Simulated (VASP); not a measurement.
A convergence study with VASP on NiAl (CsCl type): a few settings are varied, all else stays as given below, so the limit is that of these other settings. The cell's lengths are 1 % over those of the tabulated start and one atom is moved, so it is off equilibrium.

```xyz
2
Lattice="2.9189 0.0000 0.0000 0.0000 2.9189 0.0000 0.0000 0.0000 2.9189" Properties=species:S:1:pos:R:3 pbc="T T T"
Al     1.4594     1.4594     1.4594
Ni     0.0606     0.0000     0.0000
```

Calculation: PBE GGA, VASP's PBE PAW potentials (set 64) (plane waves; VASP). The last row used: 550 eV cut-off, 10×10×10 Γ-centred mesh, first-order Methfessel-Paxton smearing of 0.10 eV, potentials Al Ni.

```tsv
setting	E (eV/atom)	pressure (GPa)	largest force (eV/Å)	electronic steps
ALGO = Normal, EDIFF = 1E-2	-5.2624	-4.40	0.311	10
ALGO = Normal, EDIFF = 1E-3	-5.2624	-4.09	0.311	10
ALGO = Normal, EDIFF = 1E-4	-5.2624	-3.88	0.309	11
ALGO = Normal, EDIFF = 1E-5	-5.2624	-3.76	0.308	11
ALGO = Normal, EDIFF = 1E-6	-5.2624	-3.91	0.309	13
ALGO = Normal, EDIFF = 1E-7	-5.2624	-3.94	0.309	14
ALGO = Normal, EDIFF = 1E-8	-5.2624	-3.93	0.309	16
ALGO = Normal, EDIFF = 1E-9	-5.2624	-3.93	0.309	18
ALGO = Fast, EDIFF = 1E-2	-5.2628	-14.23	0.314	9
ALGO = Fast, EDIFF = 1E-3	-5.2624	-7.91	0.312	10
ALGO = Fast, EDIFF = 1E-4	-5.2624	-4.41	0.309	13
ALGO = Fast, EDIFF = 1E-5	-5.2624	-4.52	0.309	13
ALGO = Fast, EDIFF = 1E-6	-5.2624	-4.07	0.309	16
ALGO = Fast, EDIFF = 1E-7	-5.2624	-4.06	0.309	17
ALGO = Fast, EDIFF = 1E-8	-5.2624	-3.93	0.309	21
ALGO = Fast, EDIFF = 1E-9	-5.2624	-3.93	0.309	25
ALGO = All, EDIFF = 1E-2	-5.2619	-5.20	0.319	11
ALGO = All, EDIFF = 1E-3	-5.2623	-3.44	0.313	12
ALGO = All, EDIFF = 1E-4	-5.2623	-4.19	0.308	13
ALGO = All, EDIFF = 1E-5	-5.2624	-3.82	0.308	16
ALGO = All, EDIFF = 1E-6	-5.2624	-3.89	0.309	18
ALGO = All, EDIFF = 1E-7	-5.2624	-3.93	0.309	21
ALGO = All, EDIFF = 1E-8	-5.2624	-3.93	0.309	24
ALGO = All, EDIFF = 1E-9	-5.2624	-3.93	0.309	24
```

Left out are rungs that failed or repeat a setting and relaxations that didn't move; long series are thinned to 24 rows.

The compound is NiAl in the CsCl type structure. The cell was not relaxed at this level, it is distorted from the ideal structure. The run is not spin-polarised, so no magnetic state was tried. The electron count is odd and the run is not spin-polarised, which forces a metal.
